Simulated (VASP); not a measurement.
VASP ran on this input.

### INCAR
```
! general
SYSTEM =MnSb
PREC   =Accurate
ENCUT  =400   ! plane-wave cut-off (eV)
LREAL  =.False.
LASPH  =.True.

! electronic loop
EDIFF  =1E-6   ! SCF stop (eV)
NELM   =100   ! most electronic steps
ALGO   =Normal   ! blocked Davidson
LMAXMIX=4   ! l cut-off of mixed one-centre charges

! smearing
ISMEAR =1
SIGMA  =0.1   ! width (eV)

! functional
GGA    =PE   ! PBE

! spin
ISPIN  =2
MAGMOM =4.0 0.0

! ions
ISIF   =2   ! forces and stress, cell fixed

! output
LWAVE  =.False.
LCHARG =.False.
LORBIT =10
```

POSCAR:
```
MnSb
1
    3.3625890000     0.0000000000     0.0000000000
    0.0000000000     3.3625890000     0.0000000000
    0.0000000000     0.0000000000     3.3625890000
Mn Sb
1 1
Direct
  0.0000000000   0.0000000000   0.0000000000
  0.5000000000   0.5000000000   0.5000000000
```

### KPOINTS
```
Automatic mesh
0
Gamma
8 8 8
0 0 0
```

POTCAR, in this order: Mn_pv Sb (PBE.64 set). Program: vasp_std.

**Question.** Write an equivalent input for the unnamed code.

**Answer.** One equivalent input (not run):
Unnamed-code input:
```yaml
crystal:
  lattice:
    - [3.3625890, 0.0000000, 0.0000000]
    - [0.0000000, 3.3625890, 0.0000000]
    - [0.0000000, 0.0000000, 3.3625890]
  atoms:
    - { symbol: Mn, position: [0.0000000, 0.0000000, 0.0000000], spin: 4 }
    - { symbol: Sb, position: [0.5000000, 0.5000000, 0.5000000] }
kpoints:
  mp_grid: { grid: [8, 8, 8] }
hamiltonian:
  xc: pbe
  pseudopotentials: { kind: paw }
magnetization: { spin_polarized: true }
scf:
  occupations: { method: methfessel_paxton, width: 0.1 }
  max_iter: 100
output: { forces: true, stress: true, eigenvalues: true }
```
The two are equivalent in intent, not identical: each code has its own PAW files, so the cut-off isn't converted (ENCUT is set for VASP's; basis.ecutwfc is left out, and the unnamed code then takes the one that its files recommend); the unnamed code stops its SCF on the density residual and VASP on the energy change (EDIFF).

The structure was generated: MnSb was put into the CsCl type (Pm-3m), which need not be its known phase. The cell was not relaxed at this level.
